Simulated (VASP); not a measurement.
VASP runs on PtS2 (space group P-3m1) share one base input (LDA (Ceperley-Alder, Perdew-Zunger), plane waves, VASP's LDA PAW potentials (set 64)) and change the settings named in each case.

### INCAR
```
SYSTEM = PtS2
PREC = Accurate
ENCUT = 300
EDIFF = 1E-6
NELM = 100
ALGO = Normal
LREAL = .FALSE.
LASPH = .TRUE.
ISMEAR = -1
SIGMA = 0.05
LMAXMIX = 6
LWAVE = .FALSE.
LCHARG = .FALSE.
ISIF = 2
```

**POSCAR**
```
PtS2
1
    1.8029220000    -3.1227530000     0.0000000000
    1.8029220000     3.1227530000     0.0000000000
    0.0000000000     0.0000000000     5.1337440000
Pt S
1 2
Direct
  0.0000000000   0.0000000000   0.0000000000
  0.3333330000   0.6666670000   0.2300000000
  0.6666670000   0.3333330000   0.7700000000
```

File KPOINTS:
```
Automatic mesh
0
Gamma
6 6 4
0 0 0
```

POTCAR, in this order: Pt S (LDA.64 set). Program: vasp_std.

```json
[
 {"change": "base run", "E(σ→0) (eV/atom)": "-6.0368", "pressure (GPa)": "-5.65", "largest force (eV/Å)": "0.133"},
 {"change": "GGA = PS, POTCAR Pt S (PBE.64 set)", "E(σ→0) (eV/atom)": "-5.6565", "pressure (GPa)": "[?]", "largest force (eV/Å)": "[?]"},
 {"change": "GGA_COMPAT = .FALSE., LNONCOLLINEAR = .TRUE., LSORBIT = .TRUE., MAGMOM = 0.0 0.0 0.0 0.0 0.0 0.0 0.0 0.0 0.0, program vasp_ncl", "E(σ→0) (eV/atom)": "-6.1666", "pressure (GPa)": "[?]", "largest force (eV/Å)": "[?]"},
 {"change": "KPOINTS 4×4×3 Γ-centred mesh", "E(σ→0) (eV/atom)": "-6.0421", "pressure (GPa)": "-5.89", "largest force (eV/Å)": "0.109"}
]
```

Problem. What belongs in the gaps?

Solution. 
- GGA = PS, POTCAR Pt S (PBE.64 set), pressure (GPa): -3.31
- GGA = PS, POTCAR Pt S (PBE.64 set), largest force (eV/Å): 0.024
- GGA_COMPAT = .FALSE., LNONCOLLINEAR = .TRUE., LSORBIT = .TRUE., MAGMOM = 0.0 0.0 0.0 0.0 0.0 0.0 0.0 0.0 0.0, program vasp_ncl, pressure (GPa): -5.49
- GGA_COMPAT = .FALSE., LNONCOLLINEAR = .TRUE., LSORBIT = .TRUE., MAGMOM = 0.0 0.0 0.0 0.0 0.0 0.0 0.0 0.0 0.0, program vasp_ncl, largest force (eV/Å): 0.096

Energies of different potentials or functionals have different zeros.  Unless said otherwise, spin-orbit coupling is left out, though it shifts the bands of the heavy elements here. At 300 eV the pressure can carry a Pulay error.

Left out are runs that ran out of time, are held back, or changed the cell or the kind of run, fixed moments of cells without a moment, rows past the twelfth, gaps on odd meshes, pressures of charged cells and columns that move by less than the noise.

The structure is a typed PtS2 crystal. The cell was not relaxed at this level, forces remain on its atoms, its lattice was scaled by up to 2.5 %.
